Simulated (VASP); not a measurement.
Method: HSE06 screened hybrid, VASP's PBE PAW potentials (set 64) (plane waves; VASP 6.6.1).

The input files of a VASP run:

INCAR:
```
# general
SYSTEM    =  SiF4
PREC      =  Normal
ENCUT     =  450
LREAL     =  Auto
LASPH     =  T
ISYM      =  3
SYMPREC   =  1E-4

# electronic loop
EDIFF     =  1E-5
NELM      =  50
NELMIN    =  4
ALGO      =  Normal

# smearing
ISMEAR    =  0
SIGMA     =  0.05

# functional
GGA       =  PE
LHFCALC   =  T
AEXX      =  0.25
HFSCREEN  =  0.2
PRECFOCK  =  Fast

# ions
ISIF      =  0

# output
LWAVE     =  F
LCHARG    =  F
LVHAR     =  T
```

POSCAR:
```
SiF4
1
   12.0000000000     0.0000000000     0.0000000000
    0.0000000000    12.5000000000     0.0000000000
    0.0000000000     0.0000000000    13.0000000000
Si F
1 4
Direct
  0.5000000000   0.5000000000   0.5000000000
  0.5761363419   0.5731063807   0.5702857244
  0.4238636581   0.4268936193   0.5702857244
  0.4238636581   0.5731063807   0.4297142756
  0.5761363419   0.4268936193   0.4297142756
```

### KPOINTS
```
Automatic mesh
0
Gamma
1 1 1
0 0 0
```

POTCAR, in this order: Si F (PBE.64 set). Program: vasp_gam. Read from the step before: WAVECAR.

What VASP printed:

### OSZICAR
```
       N       E                     dE             d eps       ncg     rms          rms(c)
DAV:   1    -0.356516126076E+02   -0.35652E+02   -0.10678E+00    48   0.882E+00    0.318E+00
DAV:   2    -0.356493299472E+02    0.22827E-02   -0.50317E-02    44   0.176E+00    0.222E+00
DAV:   3    -0.356452016674E+02    0.41283E-02   -0.15716E-02    44   0.828E-01    0.128E+00
DAV:   4    -0.356448906981E+02    0.31097E-03   -0.17126E-03    44   0.251E-01    0.692E-01
DAV:   5    -0.356446509196E+02    0.23978E-03   -0.16506E-04    44   0.137E-01    0.383E-01
DAV:   6    -0.356445879232E+02    0.62996E-04   -0.52685E-05    44   0.815E-02    0.217E-01
DAV:   7    -0.356445795129E+02    0.84103E-05   -0.70688E-06    28   0.318E-02
   1 F= -.35644580E+02 E0= -.35644580E+02  d E =-.214750E-11
```

### OUTCAR
```
------------------------ aborting loop because EDIFF is reached ----------------------------------------
  volume of cell :     1950.00
      direct lattice vectors                 reciprocal lattice vectors
    12.000000000  0.000000000  0.000000000     0.083333333  0.000000000  0.000000000
     0.000000000 12.500000000  0.000000000     0.000000000  0.080000000  0.000000000
     0.000000000  0.000000000 13.000000000     0.000000000  0.000000000  0.076923077
 POSITION                                       TOTAL-FORCE (eV/Angst)
 -----------------------------------------------------------------------------------
      6.00000      6.25000      6.50000         0.000000      0.000000      0.000000
      6.91364      7.16383      7.41371        -0.447788     -0.445928     -0.456675
      5.08636      5.33617      7.41371         0.447788      0.445928     -0.456675
      5.08636      7.16383      5.58629         0.447788     -0.445928      0.456675
      6.91364      5.33617      5.58629        -0.447788      0.445928      0.456675
 -----------------------------------------------------------------------------------
    total drift:                                0.000000      0.000000     -0.000001
  FREE ENERGIE OF THE ION-ELECTRON SYSTEM (eV)
  ---------------------------------------------------
  free  energy   TOTEN  =       -35.6445795129 eV

  energy  without entropy=      -35.6445795129  energy(sigma->0) =      -35.64457951

  exchange ACFDT corr.  =         0.00000000  see jH, gK, PRB 81, 115126
```
(Selected blocks of OUTCAR.)

### OUTCAR
```
 val. band max:      -12.2057924543   @ k =   0.0000   0.0000   0.0000

 cond. band min:      -0.8124274876   @ k =   0.0000   0.0000   0.0000


 Fermi energy:       -11.9596405401

 k-point     1 :       0.0000    0.0000    0.0000
  band No.  band energies     occupation
      1     -34.7638      2.00000
      2     -33.8442      2.00000
      3     -33.8441      2.00000
      4     -33.8441      2.00000
      5     -16.8157      2.00000
      6     -14.8283      2.00000
      7     -14.8278      2.00000
      8     -14.8271      2.00000
      9     -13.3768      2.00000
     10     -13.3748      2.00000
     11     -13.1313      2.00000
     12     -13.1302      2.00000
     13     -13.1280      2.00000
     14     -12.2076      2.00000
     15     -12.2066      2.00000
     16     -12.2058      2.00000
     17      -0.8124      0.00000
     18       0.3066      0.00000
     19       0.5996      0.00000
     20       0.6510      0.00000
```

The cell is a molecule in a box. The molecule's geometry comes from a PBE relaxation; the box is a fixed one with vacuum around it.
